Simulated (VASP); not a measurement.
# K2NaYBr6 (P1) in VASP: a series of runs

One crystal, K2NaYBr6, is run at these levels: LDA; tasks: single point.

Program: VASP 6.6.1. These are calculated values, not measurements. Logs are shortened: lines on timing, memory, paths and dates and some standing lists are left out, and cuts for length are marked.

## (1) Starting point

The typed cell holds 10 atoms: a = 7.680 Å, b = 8.428 Å, c = 7.986 Å, α = 59.20°, β = 61.45°, γ = 55.24°.

The cell was built by a generator and needn't be a form met in nature.

## (2) Single point, LDA

Input file INCAR:

```
ALGO = Fast
EDIFF = 1E-7
ENCUT = 520
GGA = CA
ISIF = 2
ISMEAR = 0
LASPH = T
LCHARG = F
LREAL = F
LWAVE = F
NBANDS = 50
NELM = 80
PREC = Accurate
SIGMA = 0.1
```

Input file KPOINTS:

```
k-points
0
Gamma
  3 2 2
```

Input file POSCAR:

```
K2NaYBr6
1.0
    0.3264812400      5.0739569700      5.7556486300
    5.8534495600      0.0182118600      6.0639180100
    5.8778114600      5.4065872400     -0.0061500300
Na Br Y K
1 6 1 2
Direct
    0.4929208483      0.5202073657      0.4842283618
    0.7713400389      0.2652175425      0.2254737923
    0.2322294959      0.7727501461      0.2438862548
    0.2551374166      0.7220047969      0.7862097637
    0.7522658498      0.2597733127      0.7303992921
    0.2325443380      0.2397954038      0.7665277061
    0.7833114510      0.7676350126      0.2484960073
    0.9687322852      0.0124514050     -0.0000082665
    0.2635111016      0.2568082411      0.2511255240
    0.7505645580      0.7578573036      0.7546991397
```

Potentials or basis: VASP PAW LDA potentials, release 64 (Na_pv, Br, Y_sv, K_sv).

Started as:

```console
> cat potpaw_LDA.64/Na_pv/POTCAR potpaw_LDA.64/Br/POTCAR potpaw_LDA.64/Y_sv/POTCAR potpaw_LDA.64/K_sv/POTCAR > POTCAR
> mpirun -np 1 vasp_std > vasp.out
```

OUTCAR:

```text
EDIFF = 1E-7
   ENCUT = 520
   GGA = CA
   ISIF = 2
   ISMEAR = 0
   LASPH = T
   LREAL = F
   NELM = 80
   PREC = Accurate

 ion  position               nearest neighbor table
   1  0.493  0.520  0.484-   3 2.62   5 2.64
   2  0.771  0.265  0.225-   8 2.78
   3  0.232  0.773  0.244-   1 2.62   8 2.65
   4  0.255  0.722  0.786-   8 2.88
   5  0.752  0.260  0.730-   8 2.57   1 2.64
   6  0.233  0.240  0.767-   8 2.90
   7  0.783  0.768  0.248-   8 2.58
   8  0.969  0.012  1.000-   5 2.57   7 2.58   3 2.65   2 2.78   4 2.88   6 2.90
   9  0.264  0.257  0.251-
  10  0.751  0.758  0.755-

  LATTYP: Found a triclinic cell.
 ALAT       =     7.6797864870
 B/A-ratio  =     1.5408960924
 C/A-ratio  =     1.0399027825
 COS(alpha) =     0.0000332403
 COS(beta)  =     0.4779906926
 COS(gamma) =     0.7324763507

  Lattice vectors:

 A1 = (   0.3264812400,   5.0739569700,   5.7556486300)
 A2 = (   0.3021193400,  -0.3144184100,  11.8257166700)
 A3 = (   5.8778114600,   5.4065872400,  -0.0061500300)

Analysis of symmetry for initial positions (statically):
=====================================================================
 Subroutine PRICEL returns:
 Original cell was already a primitive cell.

 Routine SETGRP: Setting up the symmetry group for a
 triclinic supercell.

 Subroutine GETGRP returns: Found  1 space group operations
 (whereof  1 operations were pure point group operations)
 out of a pool of  2 trial point group operations.

The static configuration has the point symmetry C_1 .

Analysis of symmetry for dynamics (positions and initial velocities):
=====================================================================
 Subroutine PRICEL returns:
 Original cell was already a primitive cell.

 Routine SETGRP: Setting up the symmetry group for a
 triclinic supercell.

 Subroutine GETGRP returns: Found  1 space group operations
 (whereof  1 operations were pure point group operations)
 out of a pool of  2 trial point group operations.

The dynamic configuration has the point symmetry C_1 .

 Subroutine INISYM returns: Found  1 space group operations
 (whereof  1 operations are pure point group operations),
 and found     1 'primitive' translations

----------------------------------------------------------------------------------------

                                     Primitive cell

  volume of cell :     351.8617

  direct lattice vectors                    reciprocal lattice vectors
     0.326481240  5.073956970  5.755648630    -0.093176417  0.101399398  0.089637885
     5.853449560  0.018211860  6.063918010     0.088528022 -0.096153188  0.079743297
     5.877811460  5.406587240 -0.006150030     0.087145708  0.090122461 -0.084391692

  length of vectors
     7.679786487  8.428185158  7.986231337     0.164312608  0.153106629  0.151123758

  position of ions in fractional coordinates (direct lattice)
     0.492920848  0.520207366  0.484228362
     0.771340039  0.265217542  0.225473792
     0.232229496  0.772750146  0.243886255
     0.255137417  0.722004797  0.786209764
     0.752265850  0.259773313  0.730399292
     0.232544338  0.239795404  0.766527706
     0.783311451  0.767635013  0.248496007
     0.968732285  0.012451405  0.999991734
     0.263511102  0.256808241  0.251125524
     0.750564558  0.757857304  0.754699140

  ion indices of the primitive-cell ions
   primitive index   ion index
                 1           1
                 2           2
                 3           3
                 4           4
                 5           5
                 6           6
                 7           7
                 8           8
                 9           9
                10          10

----------------------------------------------------------------------------------------

 KPOINTS: k-points

Automatic generation of k-mesh.
 Grid dimensions read from file:
 generate k-points for:    3    2    2

 Generating k-lattice:

  Cartesian coordinates                     Fractional coordinates (reciprocal lattice)
    -0.031058806  0.033799799  0.029879295     0.333333333  0.000000000 -0.000000000
     0.044264011 -0.048076594  0.039871649     0.000000000  0.500000000 -0.000000000
     0.043572854  0.045061231 -0.042195846     0.000000000  0.000000000  0.500000000

  Length of vectors
     0.054770869  0.076553314  0.075561879

  Shift w.r.t. Gamma in fractional coordinates (k-lattice)
     0.000000000  0.000000000  0.000000000

 Subroutine IBZKPT returns following result:
 ===========================================

 Found      8 irreducible k-points:

 Following reciprocal coordinates:
            Coordinates               Weight
  0.000000  0.000000  0.000000      1.000000
  0.333333 -0.000000  0.000000      2.000000
 -0.000000  0.500000 -0.000000      1.000000
  0.333333  0.500000  0.000000      2.000000
  0.000000 -0.000000  0.500000      1.000000
  0.333333 -0.000000  0.500000      2.000000
  0.000000  0.500000  0.500000      1.000000
  0.333333  0.500000  0.500000      2.000000
   k-points           NKPTS =      8   k-points in BZ     NKDIM =      8   number of bands    NBANDS=     50
   number of dos      NEDOS =    301   number of ions     NIONS =     10
   total plane-waves  NPLWV = 230400
   dimension x,y,z NGX =    60 NGY =   64 NGZ =   60
   dimension x,y,z NGXF=   120 NGYF=  128 NGZF=  120
   ions per type =               1   6   1   2
   NGX,Y,Z   is equivalent  to a cutoff of  12.99, 12.62, 12.49 a.u.
   NGXF,Y,Z  is equivalent  to a cutoff of  25.98, 25.25, 24.98 a.u.
 SYSTEM =  unknown system
   PREC   = accura    normal or accurate (medium, high low for compatibility)
   ISTART =      0    job   : 0-new  1-cont  2-samecut
   ICHARG =      2    charge: 1-file 2-atom 10-const
   ISPIN  =      1    spin polarized calculation?
   LNONCOLLINEAR =      F non collinear calculations
   LSORBIT =      F    spin-orbit coupling
   LASPH  =      T    aspherical Exc in radial PAW
   ENCUT  =  520.0 eV  38.22 Ry    6.18 a.u.  14.28 15.67 14.85*2*pi/ulx,y,z
   NELM   =     80;   NELMIN=  2; NELMDL= -5     # of ELM steps
   EDIFF  = 0.1E-06   stopping-criterion for ELM
   LREAL  =      F    real-space projection
   EDIFFG = 0.1E-05   stopping-criterion for IOM
   NSW    =      0    number of steps for IOM
   IBRION =     -1    ionic relax: 0-MD 1-quasi-New 2-CG
   NFREE  =      0    steps in history (QN), initial steepest desc. (CG)
   ISIF   =      2    stress and relaxation
   ISYM   =      2    0-nonsym 1-usesym 2-fastsym
   POTIM  = 0.5000    time-step for ionic-motion
   TEBEG  =    0.0;   TEEND  =   0.0 temperature during run
   PSTRESS=    0.0 pullay stress
   NELECT =      78.0000    total number of electrons
   NUPDOWN=      -1.0000    fix difference up-down
   EMIN   =  10.00;   EMAX   =-10.00  energy-range for DOS
   EFERMI =   0.00;   METHOD = LEGACY
   ISMEAR =     0;   SIGMA  =   0.10  broadening in eV -4-tet -1-fermi 0-gaus
   EFERMI_NEDOS =   21; number of points for ismear=-14 and -15
   IALGO  =     68    algorithm
   IMIX   =      4    mixing-type and parameters
     AMIX     =   0.40;   BMIX     =  1.00
     AMIX_MAG =   1.60;   BMIX_MAG =  1.00
  volume/ion in A,a.u.               =      35.19       237.45
  Fermi-wavevector in a.u.,A,eV,Ry     =   0.990792  1.872325 13.356407  0.981668
  Thomas-Fermi vector in A             =   2.122487
   LORBIT       =      0    0 simple, 1 ext, 2 COOP (PROOUT), +10 PAW based schemes
   GGA     = CA    functional components
   LHFCALC =     F    Hartree Fock is set to
   AEXX    =    0.0000 exact exchange contribution
   IVDW    =     0    specifies the selected vdW correction
   LEPSILON=     F    determine dielectric tensor
   LRPA    =     F    only Hartree local field effects (RPA)
 non-spin polarized calculation
 RMM-DIIS sequential band-by-band and
 Gauss-broadening in eV      SIGMA  =   0.10
  energy-cutoff  :      520.00
  volume of cell :      351.86
 maximum number of plane-waves:      9488
 NGX is ok and might be reduce to    60
   NGX = 29   NGY = 31   NGZ = 29

 number of electron      77.9999998 magnetization

 Free energy of the ion-electron system (eV)
  ---------------------------------------------------
  ext. energy  EPLUGINS =         0.00000000
  ---------------------------------------------------
  free energy    TOTEN  =       -40.03846755 eV

  energy without entropy =      -40.03846755  energy(sigma->0) =      -40.03846755

 E-fermi :  -0.4063     XC(G=0):  -7.9303

 val. band max:       -0.8816187735   @ k =   0.0000   0.0000   0.0000
 cond. band min:       2.3761519684   @ k =   0.0000   0.0000   0.0000
 fundamental gap:      3.2577707419
 Fermi energy:        -0.4063179688

 k-point     1 :       0.0000    0.0000    0.0000
  band No.  band energies     occupation
      1     -41.8637      2.00000
      2     -29.7690      2.00000
      3     -29.6829      2.00000
      4     -22.9323      2.00000
      5     -22.9053      2.00000
      6     -22.8973      2.00000
[... 42 lines left out ...]
     49       5.1155      0.00000
     50       5.1999      0.00000

 k-point     2 :       0.3333   -0.0000    0.0000
  band No.  band energies     occupation
      1     -41.8637      2.00000
      2     -29.7690      2.00000
      3     -29.6829      2.00000
      4     -22.9322      2.00000
      5     -22.9053      2.00000
      6     -22.8973      2.00000
[... 42 lines left out ...]
     49       5.6357      0.00000
     50       5.8965      0.00000

 k-point     3 :      -0.0000    0.5000   -0.0000
  band No.  band energies     occupation
      1     -41.8637      2.00000
      2     -29.7690      2.00000
      3     -29.6829      2.00000
      4     -22.9322      2.00000
      5     -22.9053      2.00000
      6     -22.8973      2.00000
[... 254 lines left out ...]
     49       6.0031      0.00000
     50       6.3542      0.00000

 k-point     8 :       0.3333    0.5000    0.5000
  band No.  band energies     occupation
      1     -41.8637      2.00000
      2     -29.7690      2.00000
      3     -29.6829      2.00000
      4     -22.9322      2.00000
      5     -22.9053      2.00000
      6     -22.8973      2.00000
[... 42 lines left out ...]
     49       5.8524      0.00000
     50       5.9821      0.00000

------------------------ aborting loop because EDIFF is reached ----------------------------------------

  FORCE on cell =-STRESS in cart. coord.  units (eV):
  Direction    XX          YY          ZZ          XY          YZ          ZX
  --------------------------------------------------------------------------------------
  -------------------------------------------------------------------------------------
  Total       -4.4710678      3.8356769     -2.3981110     -0.4721870      0.4535344     -1.0847581
  in kB      -20.3586898     17.4654827    -10.9196283     -2.1500698      2.0651367     -4.9393691
  external PRESSURE =      -4.6042785 kB  Pullay stress =       0.0000000 kB

 VOLUME and BASIS-vectors are now :
 -----------------------------------------------------------------------------
  energy-cutoff  :      520.00
  volume of cell :      351.86
      direct lattice vectors                 reciprocal lattice vectors
     0.326481240  5.073956970  5.755648630    -0.093176417  0.101399398  0.089637885
     5.853449560  0.018211860  6.063918010     0.088528022 -0.096153188  0.079743297
     5.877811460  5.406587240 -0.006150030     0.087145708  0.090122461 -0.084391692

 POSITION                                       TOTAL-FORCE (eV/Angst)
 -----------------------------------------------------------------------------------
      6.05214      5.12856      5.98860         0.012010     -0.005605     -0.101712
      3.12956      5.13762      6.04643         0.091193     -0.249066     -0.163815
      6.03259      2.51099      6.02103        -0.042349      0.575660      0.241947
      8.93071      5.55842      5.84182         0.337765     -0.115194      0.059950
      6.05932      7.77066      5.90053        -0.137115     -0.630187     -0.053795
      5.98506      5.32859      2.78783        -0.225104     -0.002601     -0.046307
      6.20966      5.33198      9.16181         0.164221     -0.209914     -1.372592
      6.26692     10.32208      5.64504        -0.243645      0.717897      1.455103
      3.06531      2.69945      3.07240         0.060194     -0.090181      0.021967
      9.11710      7.90248      8.91093        -0.017169      0.009190     -0.040747
 -----------------------------------------------------------------------------------
    total drift:                                0.000026      0.000111     -0.000033

  FREE ENERGIE OF THE ION-ELECTRON SYSTEM (eV)
  ---------------------------------------------------
  free  energy   TOTEN  =       -40.0384675489 eV

  energy  without entropy=      -40.0384675489  energy(sigma->0) =      -40.03846755
```

Run time: 7.5 min. Hardware: 1 thread of Intel Xeon 6975P-C (Granite Rapids), shared host; peak memory 0.49 GiB.

Results:

```
Free energy            : -40.0385 eV
Pressure               : -0.5 GPa
Largest force          : 1.641 eV/Å
Band gap on the k mesh : 3.26 eV, direct
```

Forces on the atoms (eV/Å):
```
Na   0.012 -0.006 -0.102
Br   0.091 -0.249 -0.164
Br  -0.042  0.576  0.242
Br   0.338 -0.115  0.060
Br  -0.137 -0.630 -0.054
Br  -0.225 -0.003 -0.046
Br   0.164 -0.210 -1.373
Y   -0.244  0.718  1.455
K    0.060 -0.090  0.022
K   -0.017  0.009 -0.041
```

Stress tensor (GPa, compression positive):
```
-2.04 -0.22 -0.49
-0.22  1.75  0.21
-0.49  0.21 -1.09
```

Levels at points of the mesh, in eV from the valence-band top:
```csv
k point,band 37,band 38,band 39,band 40,band 41,band 42
"(0.00, 0.00, 0.00)",-0.18,-0.09,0.00,3.26,3.93,4.03
"(0.00, 0.50, 0.00)",-0.38,-0.33,-0.25,3.95,4.08,4.35
"(0.00, 0.00, 0.50)",-0.36,-0.29,-0.14,3.84,4.18,4.33
"(0.00, 0.50, 0.50)",-0.65,-0.39,-0.10,4.00,4.32,4.49
```

Caveat: the k mesh is coarse (spacing up to 0.48 Å⁻¹), so the values aren't converged; an odd mesh through Γ misses points on the zone boundary, where band edges often lie; forces of over 1 eV/Å show positions far from the minimum, so gaps and moduli don't describe the material at rest. Expect the measured gap to be larger: semilocal functionals such as LDA lack the derivative discontinuity.

## (3) Single point, LDA

Input file INCAR:

```
SYSTEM = K2NaYBr6
  PREC = Accurate
  ENCUT = 520
  EDIFF = 1E-7
  ISMEAR = 0
  SIGMA = 0.1
  LREAL = .False.
  LASPH = .True.
  NELM = 60
  ALGO = Fast
  ISIF = 2
  LWAVE = .False.
  LCHARG = .False.
  GGA = CA
  NBANDS = 50
```

Input file KPOINTS:

```
Automatic mesh
0
Gamma
  3 2 2
  0 0 0
```

Input file POSCAR:

```
K2NaYBr6
1.0
    0.3264812400      5.0739569700      5.7556486300
    5.8534495600      0.0182118600      6.0639180100
    5.8778114600      5.4065872400     -0.0061500300
Na Br Y K
1 6 1 2
Direct
    0.4609261009      0.5426430160      0.5099875646
    0.7940061230      0.2750868974      0.1994535935
    0.2186691339      0.7814873395      0.2412758415
    0.2506126349      0.7115802144      0.7941987958
    0.7500024058      0.2731781159      0.7045520242
    0.2013642635      0.2408884408      0.7797851358
    0.7989838034      0.7814145817      0.2533303335
    0.9746481922      0.0162323333     -0.0037283425
    0.2404546471      0.2588054605      0.2656171213
    0.7649766125      0.7529286339      0.7478167233
```

Potentials or basis: VASP PAW LDA potentials, release 64 (Na_pv, Br, Y_sv, K_sv).

Started as:

```console
> cat potpaw_LDA.64/Na_pv/POTCAR potpaw_LDA.64/Br/POTCAR potpaw_LDA.64/Y_sv/POTCAR potpaw_LDA.64/K_sv/POTCAR > POTCAR
> mpirun -np 1 vasp_std > vasp.out
```

Run time: 7.6 min. Hardware: 1 thread of Intel Xeon 6975P-C (Granite Rapids), shared host; peak memory 0.49 GiB.

Results (log left out):

```
Free energy            : -39.4163 eV
Pressure               : 1.0 GPa
Largest force          : 2.913 eV/Å
Band gap on the k mesh : 3.23 eV, direct
```

Forces on the atoms (eV/Å):
```
Na  -0.407 -0.492 -0.028
Br   0.848 -0.301 -0.301
Br  -0.094  1.881  0.527
Br   0.671 -0.131  0.031
Br  -0.290  0.645 -0.165
Br  -0.522  0.025  1.246
Br   0.288 -0.264 -2.887
Y   -0.528 -1.281  1.665
K    0.090 -0.123 -0.034
K   -0.056  0.040 -0.054
```

Stress tensor (GPa, compression positive):
```
-0.72 -0.25 -0.79
-0.25  1.99  0.39
-0.79  0.39  1.84
```

Levels at points of the mesh, in eV from the valence-band top:
```
           k point  band 36  band 37  band 38  band 39  band 40  band 41  band 42  band 43
(0.00, 0.00, 0.00)    -0.31    -0.08    -0.04     0.00     3.23     4.04     4.11     4.13
(0.00, 0.50, 0.00)    -0.48    -0.37    -0.20    -0.06     3.92     4.18     4.38     4.89
(0.00, 0.00, 0.50)    -0.37    -0.27    -0.19    -0.10     3.87     4.21     4.35     4.90
(0.00, 0.50, 0.50)    -0.72    -0.41    -0.25    -0.08     4.00     4.34     4.48     4.85
```

Caveat: the k mesh is coarse (spacing up to 0.48 Å⁻¹), so the values aren't converged; an odd mesh through Γ misses points on the zone boundary, where band edges often lie; forces of over 1 eV/Å show positions far from the minimum, so gaps and moduli don't describe the material at rest.

## (4) Single point, LDA

Input file INCAR:

```
PREC     = Accurate       # precision mode
ENCUT    = 520            # plane-wave cutoff, eV
EDIFF    = 1E-6           # SCF threshold, eV
ISMEAR   = 0              # smearing method
SIGMA    = 0.1            # smearing width, eV
LREAL    = False          # projectors in reciprocal space
LASPH    = True           # aspherical terms in the spheres
NELM     = 80             # most SCF steps
ALGO     = Fast           # electronic algorithm
ISIF     = 2              # what is computed and relaxed
LWAVE    = False          # write WAVECAR
LCHARG   = True           # write CHGCAR
LELF     = True           # ELF
LVHAR    = True         
NBANDS   = 50             # bands
```

Input file KPOINTS:

```
regular mesh
0
Gamma
  3 2 2
```

Input file POSCAR:

```
K2NaYBr6
1.0
    0.3264812400      5.0739569700      5.7556486300
    5.8534495600      0.0182118600      6.0639180100
    5.8778114600      5.4065872400     -0.0061500300
Na Br Y K
1 6 1 2
Direct
    0.4443519492      0.5701521274      0.5163293730
    0.7940850221      0.2864722521      0.1859532697
    0.2218450116      0.7793600657      0.2418648406
    0.2453847876      0.7080579147      0.7994688522
    0.7538415449      0.2786530208      0.6803424205
    0.1756266485      0.2561432151      0.7872700299
    0.7863456260      0.7901024664      0.2697061621
    0.9817497705      0.0335854655     -0.0095558885
    0.2201916791      0.2591312416      0.2891919734
    0.7780765418      0.7451852253      0.7408566107
```

Started as:

```console
> cat potpaw_LDA.64/Na_pv/POTCAR potpaw_LDA.64/Br/POTCAR potpaw_LDA.64/Y_sv/POTCAR potpaw_LDA.64/K_sv/POTCAR > POTCAR
> mpirun -np 1 vasp_std > vasp.out
```

Run time: 5.9 min. Hardware: 1 thread of Intel Xeon 6975P-C (Granite Rapids), shared host; peak memory 0.47 GiB.

The run converged. Its results:

- Free energy: -39.1337 eV
- Pressure: 1.5 GPa
- Largest force: 3.163 eV/Å
- Band gap on the k mesh: 3.26 eV, direct

Forces on the atoms (eV/Å):
```
Na  -0.827 -0.466  0.202
Br   1.528 -0.228 -0.465
Br  -0.165  1.504  0.488
Br   1.336 -0.020 -0.048
Br  -0.347  1.101 -0.212
Br  -0.732 -0.053  3.076
Br   0.298 -0.525 -1.443
Y   -1.134 -1.208 -1.542
K    0.102 -0.125 -0.026
K   -0.059  0.020 -0.031
```

Stress tensor (GPa, compression positive):
```
 0.80 -0.22 -0.95
-0.22  1.27  0.56
-0.95  0.56  2.45
```

Levels at points of the mesh, in eV from the valence-band top:
```tsv
k point	band 36	band 37	band 38	band 39	band 40	band 41	band 42	band 43
(0.00, 0.00, 0.00)	-0.37	-0.13	-0.05	0.00	3.26	4.05	4.13	4.17
(0.00, 0.50, 0.00)	-0.56	-0.52	-0.09	-0.06	3.94	4.16	4.35	4.92
(0.00, 0.00, 0.50)	-0.42	-0.27	-0.15	-0.05	3.85	4.24	4.35	4.90
(0.00, 0.50, 0.50)	-0.75	-0.46	-0.20	-0.02	3.98	4.33	4.43	4.85
```

Caveat: the k mesh is coarse (spacing up to 0.48 Å⁻¹), so the values aren't converged; an odd mesh through Γ misses points on the zone boundary, where band edges often lie; forces of over 1 eV/Å show positions far from the minimum, so gaps and moduli don't describe the material at rest. A hybrid or GW would open this gap; LDA tends to underestimate it.
